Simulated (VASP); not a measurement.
# Ag14Bi in VASP: single point with PBE

Aim: the single point of Ag14Bi with PBE.

Everything below comes from runs of VASP 6.6.1. Logs are shortened: lines on timing, memory, paths and dates and some standing lists are left out, and cuts for length are marked.

## Step 1: The cell of the first run

The cell holds a slab with vacuum, 15 atoms: a = 5.009 Å, b = 5.009 Å, c = 28.045 Å, α = 90.00°, β = 90.00°, γ = 60.00°.

## Step 2: Single point, PBE

INCAR

```
PREC = Accurate
ENCUT = 520
EDIFF = 1E-6
ISMEAR = -1
SIGMA = 0.1
LREAL = Auto
LASPH = True
NELM = 60
ALGO = Normal
ISIF = 2
LWAVE = False
LCHARG = True
LDIPOL = True
IDIPOL = 3
DIPOL = 0.5 0.5 0.493
GGA = PE
LVHAR = True
LVACPOTAV = True
NBANDS = 98
KPAR = 4
```

KPOINTS

```
regular mesh
0
Gamma
  12 12 1
```

POSCAR

```
Ag14Bi
1.0
    5.0092065240      0.0000000000      0.0000000000
    2.5046032620      4.3381001026      0.0000000000
    0.0000000000      0.0000000000     28.0454504039
Ag Bi
14 1
Direct
    0.0000000017      0.3333333317      0.3209076649
    0.3333333317      0.6666666667      0.3209076649
    0.6666666667      0.0000000017      0.3209076649
    0.0000000000      0.0000000000      0.4051053714
    0.3333333333      0.3333333333      0.4051053714
    0.6666666667      0.6666666667      0.4051053714
    0.0005567460      0.6666666667      0.4911321479
    0.3327765874      0.0005567460      0.4911321479
    0.6666666667      0.3327765874      0.4911321479
   -0.0043308645      0.3376641978      0.5768762894
    0.3376641978      0.6666666667      0.5768762894
    0.6666666667     -0.0043308645      0.5768762894
    0.0000000000      0.0000000000      0.6621287561
    0.3333333333      0.3333333333      0.6621287561
    0.6666666667      0.6666666667      0.6885928808
```

Potentials or basis: VASP PAW PBE potentials, release 64 (Ag, Bi_d).

The run is started by

```sh
> cat potpaw_PBE.64/Ag/POTCAR potpaw_PBE.64/Bi_d/POTCAR > POTCAR
> mpirun -np 4 vasp_std > vasp.out
```

OUTCAR:

```text
PREC = Accurate
   ENCUT = 520
   EDIFF = 1E-6
   ISMEAR = -1
   LREAL = Auto
   LASPH = True
   NELM = 60
   ISIF = 2
   GGA = PE

 ion  position               nearest neighbor table
   1  0.000  0.333  0.321-   3 2.89   2 2.89   3 2.89   2 2.89   5 2.89   4 2.89   6 2.89   2 2.89
                             3 2.89
   2  0.333  0.667  0.321-   3 2.89   1 2.89   1 2.89   3 2.89   4 2.89   5 2.89   6 2.89   3 2.89
                             1 2.89
   3  0.667  0.000  0.321-   2 2.89   1 2.89   1 2.89   2 2.89   4 2.89   5 2.89   6 2.89   2 2.89
                             1 2.89
   4  0.000  0.000  0.405-   3 2.89   2 2.89   1 2.89   5 2.89   6 2.89   6 2.89   5 2.89   5 2.89
                             6 2.89   7 2.93   9 2.93   8 2.93
   5  0.333  0.333  0.405-   1 2.89   3 2.89   2 2.89   6 2.89   4 2.89   6 2.89   4 2.89   4 2.89
                             6 2.89   8 2.93   7 2.93   9 2.93
   6  0.667  0.667  0.405-   5 2.89   4 2.89   5 2.89   4 2.89   4 2.89   5 2.89   2 2.89   3 2.89
                             1 2.89   7 2.94   8 2.94   9 2.94
   7  0.001  0.667  0.491-   8 2.89   9 2.89   9 2.89   8 2.89   9 2.90   8 2.90  12 2.92  10 2.92
                             4 2.93   5 2.93   6 2.94  11 2.94
   8  0.333  0.001  0.491-   9 2.89   7 2.89   9 2.89   7 2.89   7 2.90   9 2.90  12 2.92  11 2.92
                             5 2.93   4 2.93   6 2.94  10 2.94
   9  0.667  0.333  0.491-   8 2.89   8 2.89   7 2.89   7 2.89   7 2.90   8 2.90  10 2.92  11 2.92
                             4 2.93   5 2.93   6 2.94  12 2.94
  10  0.996  0.338  0.577-  11 2.85  12 2.85  12 2.91  11 2.91  11 2.91  12 2.91   9 2.92   7 2.92
                            14 2.92  13 2.92   8 2.94  15 3.54
  11  0.338  0.667  0.577-  12 2.85  10 2.85  12 2.91  10 2.91  10 2.91  12 2.91   8 2.92   9 2.92
                            13 2.92  14 2.92   7 2.94  15 3.54
  12  0.667  0.996  0.577-  11 2.85  10 2.85  11 2.91  10 2.91  10 2.91  11 2.91   8 2.92   7 2.92
                            13 2.92  14 2.92   9 2.94  15 3.54
  13  0.000  0.000  0.662-  14 2.89  14 2.89  14 2.89  12 2.92  11 2.92  10 2.92  15 2.99  15 2.99
                            15 2.99
  14  0.333  0.333  0.662-  13 2.89  13 2.89  13 2.89  10 2.92  12 2.92  11 2.92  15 2.99  15 2.99
                            15 2.99
  15  0.667  0.667  0.689-  14 2.99  13 2.99  14 2.99  13 2.99  13 2.99  14 2.99  12 3.54  10 3.54
                            11 3.54

  LATTYP: Found a hexagonal cell.
 ALAT       =     5.0092065240
 C/A-ratio  =     5.5987810184

  Lattice vectors:

 A1 = (  -2.5046032620,  -4.3381001026,   0.0000000000)
 A2 = (   5.0092065240,   0.0000000000,   0.0000000000)
 A3 = (   0.0000000000,   0.0000000000,  28.0454504039)

Analysis of symmetry for initial positions (statically):
=====================================================================
 Subroutine PRICEL returns:
 Original cell was already a primitive cell.

 Routine SETGRP: Setting up the symmetry group for a
[... 171 lines left out ...]
   LEPSILON=     F    determine dielectric tensor
   LRPA    =     F    only Hartree local field effects (RPA)
 non-spin polarized calculation
  energy-cutoff  :      520.00
  volume of cell :      609.44
 maximum number of plane-waves:     16461
 NGX is ok and might be reduce to    40
   NGX = 19   NGY = 19   NGZ =105

 dipolmoment           0.000000      0.000000      0.744180 electrons x Angstroem

 number of electron     168.9999997 magnetization

 dipolmoment           0.000000      0.000000     -0.038825 electrons x Angstroem

 Free energy of the ion-electron system (eV)
  ---------------------------------------------------
  ext. energy  EPLUGINS =         0.00000000
  ---------------------------------------------------
  free energy    TOTEN  =       -40.34088632 eV

  energy without entropy =      -40.19041578  energy(sigma->0) =      -40.26565105

 E-fermi :   1.3459     XC(G=0):  -5.9245

 val. band max:        1.3345260380   @ k =   0.1667   0.0833   0.0000
 cond. band min:       1.3697374674   @ k =  -0.4167   0.1667   0.0000
 fundamental gap:      0.0352114294
 Fermi energy:         1.3459113844

 k-point     1 :       0.0000    0.0000    0.0000
  band No.  band energies     occupation
      1     -21.4012      2.00000
      2     -21.3805      2.00000
      3     -21.3805      2.00000
      4     -21.3535      2.00000
      5     -21.3535      2.00000
      6      -9.8444      2.00000
[... 1870 lines left out ...]
     95       6.4661      0.00000
     96       6.4662      0.00000
 [bands above 96 left out]

------------------------ aborting loop because EDIFF is reached ----------------------------------------

  FORCE on cell =-STRESS in cart. coord.  units (eV):
  Direction    XX          YY          ZZ          XY          YZ          ZX
  --------------------------------------------------------------------------------------
  -------------------------------------------------------------------------------------
  Total        2.6171064      2.6171064      0.8343672      0.0000000      0.0000000     -0.0000000
  in kB        6.8801995      6.8801995      2.1934963      0.0000000      0.0000000     -0.0000000
  external PRESSURE =       5.3179651 kB  Pullay stress =       0.0000000 kB

 VOLUME and BASIS-vectors are now :
 -----------------------------------------------------------------------------
  energy-cutoff  :      520.00
  volume of cell :      609.44
      direct lattice vectors                 reciprocal lattice vectors
     5.009206524  0.000000000  0.000000000     0.199632416 -0.115257829  0.000000000
     2.504603262  4.338100103  0.000000000     0.000000000  0.230515658  0.000000000
     0.000000000  0.000000000 28.045450404     0.000000000  0.000000000  0.035656407

 POSITION                                       TOTAL-FORCE (eV/Angst)
 -----------------------------------------------------------------------------------
      0.83487      1.44603      9.00000         0.011453     -0.019837     -0.144976
      3.33947      2.89207      9.00000        -0.022906      0.000000     -0.144976
      3.33947      0.00000      9.00000         0.011453      0.019837     -0.144976
      0.00000      0.00000     11.36136        -0.000000      0.000000      0.134500
      2.50460      1.44603     11.36136        -0.000000      0.000000      0.134500
      5.00921      2.89207     11.36136        -0.000000      0.000000      0.176613
      1.67252      2.89207     13.77402        -0.001906      0.000000      0.001895
      1.66834      0.00242     13.77402         0.000953     -0.001650      0.001895
      4.17294      1.44362     13.77402         0.000953      0.001650      0.001895
      5.83323      1.46482     16.17876         0.000915     -0.001585     -0.000540
      3.36117      2.89207     16.17876        -0.001830      0.000000     -0.000540
      5.83323      4.31931     16.17876         0.000915      0.001585     -0.000540
      0.00000      0.00000     18.56970        -0.000000      0.000000     -0.002347
      2.50460      1.44603     18.56970        -0.000000      0.000000     -0.002347
      5.00921      2.89207     19.31190        -0.000000      0.000000     -0.010058
 -----------------------------------------------------------------------------------
    total drift:                                0.000001      0.000001     -0.006340

  FREE ENERGIE OF THE ION-ELECTRON SYSTEM (eV)
  ---------------------------------------------------
  free  energy   TOTEN  =       -40.3408863182 eV

  energy  without entropy=      -40.1904157794  energy(sigma->0) =      -40.26565105

 vacuum level on the upper side and lower side of the slab         5.459         5.782
```

OSZICAR:

```text
N       E                     dE             d eps       ncg     rms          rms(c)
DAV:   1     0.118897744761E+04    0.11890E+04   -0.80474E+04  3868   0.155E+03
DAV:   2     0.163293673353E+02   -0.11726E+04   -0.11358E+04  3970   0.353E+02
DAV:   3    -0.418965118321E+02   -0.58226E+02   -0.56807E+02  4124   0.836E+01
[... 22 lines left out ...]
DAV:  26    -0.403408793104E+02   -0.42879E-05   -0.27501E-07  2468   0.386E-03    0.807E-04
DAV:  27    -0.403408824070E+02   -0.30966E-05   -0.21131E-07  2440   0.146E-03    0.952E-04
DAV:  28    -0.403408840833E+02   -0.16763E-05   -0.36373E-08  2412   0.983E-04    0.278E-04
DAV:  29    -0.403408857907E+02   -0.17074E-05   -0.38799E-08  2362   0.542E-04    0.288E-04
DAV:  30    -0.403408863182E+02   -0.52750E-06   -0.91721E-09  2266   0.207E-04
   1 F= -.40340886E+02 E0= -.40265651E+02  d E =-.150471E+00
```

stdout:

```text
POSCAR found type information on POSCAR AgBi
 POSCAR found :  2 types and      15 ions
 scaLAPACK will be used
 LDA part: xc-table for (Slater+PW92), standard interpolation
 POSCAR, INCAR and KPOINTS ok, starting setup
 FFT: planning ... GRIDC
 FFT: planning ... GRID_SOFT
 FFT: planning ... GRID
 WAVECAR not read
 entering main loop
 -----------------------------------------------------------------------------
|                                                                             |
|           W    W    AA    RRRRR   N    N  II  N    N   GGGG   !!!           |
|           W    W   A  A   R    R  NN   N  II  NN   N  G    G  !!!           |
|           W    W  A    A  R    R  N N  N  II  N N  N  G       !!!           |
|           W WW W  AAAAAA  RRRRR   N  N N  II  N  N N  G  GGG   !            |
|           WW  WW  A    A  R   R   N   NN  II  N   NN  G    G                |
|           W    W  A    A  R    R  N    N  II  N    N   GGGG   !!!           |
|                                                                             |
|     Did not find any points to average over, which means that no vacuum     |
|     field-free region was found. Please increase the size of  your cell     |
|     in the dimension of the dipole correction to obtain accurate            |
|     workfunction values.                                                    |
|                                                                             |
 -----------------------------------------------------------------------------
```

It took 15 min on 4 MPI ranks of Intel Xeon Platinum 8375C at 2.90GHz (Ice Lake), shared host; peak memory 1.1 GiB.

What came out:

```
Free energy            : -40.3409 eV
Largest force          : 0.177 eV/Å
Band gap on the k mesh : zero (an odd number of electrons rules out a gap without spin polarisation)
```

Forces in eV/Å, atoms in the order of the input:
```
Ag   0.011 -0.020 -0.145
Ag  -0.023  0.000 -0.145
Ag   0.011  0.020 -0.145
Ag   0.000  0.000  0.135
Ag   0.000  0.000  0.135
Ag   0.000  0.000  0.177
Ag  -0.002  0.000  0.002
Ag   0.001 -0.002  0.002
Ag   0.001  0.002  0.002
Ag   0.001 -0.002 -0.001
Ag  -0.002  0.000 -0.001
Ag   0.001  0.002 -0.001
Ag   0.000  0.000 -0.002
Ag   0.000  0.000 -0.002
Bi   0.000  0.000 -0.010
```

Caveat: spin-orbit coupling is left out, which moves the levels of the heavy elements.

The gap in the log of VASP goes by the Fermi energy; the results here count the filled bands.